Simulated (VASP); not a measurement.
# Ba2SeS (R-3m) in VASP: single point with PBE

Aim: the single point of Ba2SeS with PBE.

Program: VASP 6.6.1. These are calculated values, not measurements. Logs are shortened: lines on timing, memory, paths and dates and some standing lists are left out, and cuts for length are marked.

**1. The cell of the first run**

Symmetry: R-3m, No. 166, trigonal system. Conventional cell: a = 4.620 Å, b = 4.620 Å, c = 22.648 Å, α = 90.00°, β = 90.00°, γ = 120.00°. Within 4.3 Å of S (site symmetry -3m) lie 6 Ba at 3.23 Å. Se (site symmetry -3m) has 6 Ba at 3.30 Å within 4.3 Å. Within 4.3 Å of Ba (site symmetry 3m) lie 3 S at 3.23 Å and 3 Se at 3.30 Å.

**2. Single point, PBE**

The input, INCAR:

```
SYSTEM = Ba2SeS
ALGO = Normal ; EDIFF = 1E-6
ENCUT = 520 ; GGA = PE
ISIF = 2 ; ISMEAR = 0
LASPH = .TRUE. ; LCHARG = .FALSE.
LREAL = .FALSE. ; LWAVE = .FALSE.
NBANDS = 24 ; NELM = 80
PREC = Accurate ; SIGMA = 0.01
```

The input, KPOINTS:

```
k-points
0
G
  4 4 4
  0 0 0
```

The input, POSCAR:

```
Ba2SeS
1.0
    2.3098706318      1.3336044311      7.5494506725
   -2.3098706318      1.3336044311      7.5494506725
    0.0000000000     -2.6672088622      7.5494506725
S Se Ba
1 1 2
Direct
    1.0000000000      0.0000000000      0.0000000000
    0.5000000000      0.5000000000      0.5000000000
    0.2526674854      0.2526674854      0.2526674854
    0.7473325146      0.7473325146      0.7473325146
```

Potentials or basis: VASP PAW PBE potentials, release 64 (S, Se, Ba_sv).

The run is started by

```console
$ cat potpaw_PBE.64/S/POTCAR potpaw_PBE.64/Se/POTCAR potpaw_PBE.64/Ba_sv/POTCAR > POTCAR
$ mpirun -np 1 vasp_std > vasp.out
```

OUTCAR:

```text
SYSTEM = Ba2SeS
   EDIFF = 1E-6
   ENCUT = 520
   GGA = PE
   ISIF = 2
   ISMEAR = 0
   LASPH = .TRUE.
   LREAL = .FALSE.
   NELM = 80
   PREC = Accurate

 ion  position               nearest neighbor table
   1  0.000  0.000  0.000-   3 3.23   3 3.23   4 3.23   4 3.23   3 3.23   4 3.23
   2  0.500  0.500  0.500-   4 3.30   4 3.30   3 3.30   3 3.30   4 3.30   3 3.30
   3  0.253  0.253  0.253-   1 3.23   1 3.23   1 3.23   2 3.30   2 3.30   2 3.30   4 4.52   4 4.52
                             4 4.52   4 4.72   4 4.72   4 4.72
   4  0.747  0.747  0.747-   1 3.23   1 3.23   1 3.23   2 3.30   2 3.30   2 3.30   3 4.52   3 4.52
                             3 4.52   3 4.72   3 4.72   3 4.72

  LATTYP: Found a trigonal (rhomboedric) cell.
 ALAT       =     8.0067601794
 COS(alpha) =     0.8335469839

  Lattice vectors:

 A1 = (   2.3098706318,   1.3336044311,   7.5494506725)
 A2 = (  -2.3098706318,   1.3336044311,   7.5494506725)
 A3 = (   0.0000000000,  -2.6672088622,   7.5494506725)

Analysis of symmetry for initial positions (statically):
=====================================================================
 Subroutine PRICEL returns:
 Original cell was already a primitive cell.

 Routine SETGRP: Setting up the symmetry group for a
 trigonal (rhombohedral) supercell.

 Subroutine GETGRP returns: Found 12 space group operations
 (whereof 12 operations were pure point group operations)
 out of a pool of 12 trial point group operations.

The static configuration has the point symmetry D_3d.

Analysis of symmetry for dynamics (positions and initial velocities):
=====================================================================
 Subroutine PRICEL returns:
 Original cell was already a primitive cell.

 Routine SETGRP: Setting up the symmetry group for a
 trigonal (rhombohedral) supercell.

 Subroutine GETGRP returns: Found 12 space group operations
 (whereof 12 operations were pure point group operations)
 out of a pool of 12 trial point group operations.

The dynamic configuration has the point symmetry D_3d.

 Subroutine INISYM returns: Found 12 space group operations
 (whereof 12 operations are pure point group operations),
 and found     1 'primitive' translations

----------------------------------------------------------------------------------------

                                     Primitive cell

  volume of cell :     139.5344

  direct lattice vectors                    reciprocal lattice vectors
     2.309870632  1.333604431  7.549450672     0.216462339  0.124974590  0.044153323
[... 80 lines left out ...]
   EDIFFG = 0.1E-04   stopping-criterion for IOM
   NSW    =      0    number of steps for IOM
   IBRION =     -1    ionic relax: 0-MD 1-quasi-New 2-CG
   NFREE  =      0    steps in history (QN), initial steepest desc. (CG)
   ISIF   =      2    stress and relaxation
   ISYM   =      2    0-nonsym 1-usesym 2-fastsym
   POTIM  = 0.5000    time-step for ionic-motion
   TEBEG  =    0.0;   TEEND  =   0.0 temperature during run
   PSTRESS=    0.0 pullay stress
   NELECT =      32.0000    total number of electrons
   NUPDOWN=      -1.0000    fix difference up-down
   EMIN   =  10.00;   EMAX   =-10.00  energy-range for DOS
   EFERMI =   0.00;   METHOD = LEGACY
   ISMEAR =     0;   SIGMA  =   0.01  broadening in eV -4-tet -1-fermi 0-gaus
   EFERMI_NEDOS =   21; number of points for ismear=-14 and -15
   IALGO  =     38    algorithm
   IMIX   =      4    mixing-type and parameters
     AMIX     =   0.40;   BMIX     =  1.00
     AMIX_MAG =   1.60;   BMIX_MAG =  1.00
  volume/ion in A,a.u.               =      34.88       235.41
  Fermi-wavevector in a.u.,A,eV,Ry     =   1.002069  1.893636 13.662191  1.004143
  Thomas-Fermi vector in A             =   2.134532
   LORBIT       =      0    0 simple, 1 ext, 2 COOP (PROOUT), +10 PAW based schemes
   GGA     = PE    functional components
   LHFCALC =     F    Hartree Fock is set to
   AEXX    =    0.0000 exact exchange contribution
   IVDW    =     0    specifies the selected vdW correction
   LEPSILON=     F    determine dielectric tensor
   LRPA    =     F    only Hartree local field effects (RPA)
 non-spin polarized calculation
 Gauss-broadening in eV      SIGMA  =   0.01
  energy-cutoff  :      520.00
  volume of cell :      139.53
 maximum number of plane-waves:      3785
   NGX = 29   NGY = 29   NGZ = 29

 number of electron      31.9999998 magnetization

 Free energy of the ion-electron system (eV)
  ---------------------------------------------------
  ext. energy  EPLUGINS =         0.00000000
  ---------------------------------------------------
  free energy    TOTEN  =       -19.67121967 eV

  energy without entropy =      -19.67121967  energy(sigma->0) =      -19.67121967

 E-fermi :   1.4079     XC(G=0):  -8.4792

 val. band max:        1.2906121564   @ k =   0.0000   0.0000   0.0000
 cond. band min:       3.2763215681   @ k =   0.5000   0.5000  -0.0000
 fundamental gap:      1.9857094117
 Fermi energy:         1.4078711684

 k-point     1 :       0.0000    0.0000    0.0000
  band No.  band energies     occupation
      1     -25.0799      2.00000
      2     -25.0459      2.00000
      3     -11.1347      2.00000
      4     -10.1909      2.00000
      5     -10.1909      2.00000
      6     -10.1610      2.00000
[... 340 lines left out ...]
     23       6.2234      0.00000
     24       6.4537      0.00000

------------------------ aborting loop because EDIFF is reached ----------------------------------------

  FORCE on cell =-STRESS in cart. coord.  units (eV):
  Direction    XX          YY          ZZ          XY          YZ          ZX
  --------------------------------------------------------------------------------------
  -------------------------------------------------------------------------------------
  Total        0.5747344      0.5747344      0.5613218      0.0000000      0.0000000      0.0000000
  in kB        6.5992787      6.5992787      6.4452715      0.0000000      0.0000000      0.0000000
  external PRESSURE =       6.5479430 kB  Pullay stress =       0.0000000 kB

 VOLUME and BASIS-vectors are now :
 -----------------------------------------------------------------------------
  energy-cutoff  :      520.00
  volume of cell :      139.53
      direct lattice vectors                 reciprocal lattice vectors
     2.309870632  1.333604431  7.549450672     0.216462339  0.124974590  0.044153323
    -2.309870632  1.333604431  7.549450672    -0.216462339  0.124974590  0.044153323
     0.000000000 -2.667208862  7.549450672     0.000000000 -0.249949180  0.044153323

 POSITION                                       TOTAL-FORCE (eV/Angst)
 -----------------------------------------------------------------------------------
      0.00000      0.00000      0.00000        -0.000000      0.000000      0.000000
      0.00000      0.00000     11.32418         0.000000      0.000000      0.000000
      0.00000      0.00000      5.72250        -0.000000     -0.000000      0.014972
      0.00000      0.00000     16.92585        -0.000000      0.000000     -0.014972
 -----------------------------------------------------------------------------------
    total drift:                               -0.000000      0.000000     -0.000000

  FREE ENERGIE OF THE ION-ELECTRON SYSTEM (eV)
  ---------------------------------------------------
  free  energy   TOTEN  =       -19.6712196665 eV

  energy  without entropy=      -19.6712196665  energy(sigma->0) =      -19.67121967
```

OSZICAR:

```text
N       E                     dE             d eps       ncg     rms          rms(c)
DAV:   1     0.206533957435E+03    0.20653E+03   -0.13267E+04   624   0.113E+03
DAV:   2    -0.580569171792E+01   -0.21234E+03   -0.19629E+03   888   0.217E+02
DAV:   3    -0.200442280473E+02   -0.14239E+02   -0.14129E+02   856   0.597E+01
DAV:   4    -0.204461396457E+02   -0.40191E+00   -0.40163E+00   984   0.887E+00
DAV:   5    -0.204516128442E+02   -0.54732E-02   -0.54723E-02   816   0.989E-01    0.609E+00
DAV:   6    -0.196352240792E+02    0.81639E+00   -0.17124E+00   768   0.543E+00    0.407E+00
DAV:   7    -0.196465011462E+02   -0.11277E-01   -0.64649E-01   928   0.311E+00    0.219E+00
DAV:   8    -0.196636753593E+02   -0.17174E-01   -0.63952E-02   752   0.127E+00    0.673E-01
DAV:   9    -0.196696043603E+02   -0.59290E-02   -0.15708E-02   816   0.760E-01    0.176E-01
DAV:  10    -0.196704348976E+02   -0.83054E-03   -0.12363E-03   744   0.190E-01    0.853E-02
DAV:  11    -0.196711423527E+02   -0.70746E-03   -0.67859E-04   784   0.150E-01    0.483E-02
DAV:  12    -0.196712039897E+02   -0.61637E-04   -0.64889E-05  1000   0.342E-02    0.194E-02
DAV:  13    -0.196712191155E+02   -0.15126E-04   -0.44388E-05   800   0.346E-02    0.530E-03
DAV:  14    -0.196712196665E+02   -0.55105E-06   -0.26887E-06   824   0.790E-03
   1 F= -.19671220E+02 E0= -.19671220E+02  d E =-.340558E-63
```

stdout:

```text
POSCAR found type information on POSCAR S SeBa
 POSCAR found :  3 types and       4 ions
 scaLAPACK will be used
 LDA part: xc-table for (Slater+PW92), standard interpolation
 POSCAR, INCAR and KPOINTS ok, starting setup
 FFT: planning ... GRIDC
 FFT: planning ... GRID_SOFT
 FFT: planning ... GRID
 WAVECAR not read
 entering main loop
```

It took 67 s on 1 thread of Intel Xeon Platinum 8488C (Sapphire Rapids), shared host; peak memory 0.47 GiB.

What came out:

- Free energy: -19.6712 eV
- Pressure: 0.7 GPa
- Largest force: 0.015 eV/Å
- Band gap on the k mesh: 1.99 eV, indirect (least direct gap 2.19 eV)

Forces on the atoms (eV/Å):
```
S    0.000  0.000  0.000
Se   0.000  0.000  0.000
Ba   0.000  0.000  0.015
Ba   0.000  0.000 -0.015
```

Caveat: spin-orbit coupling is left out, which moves the levels of the heavy elements.
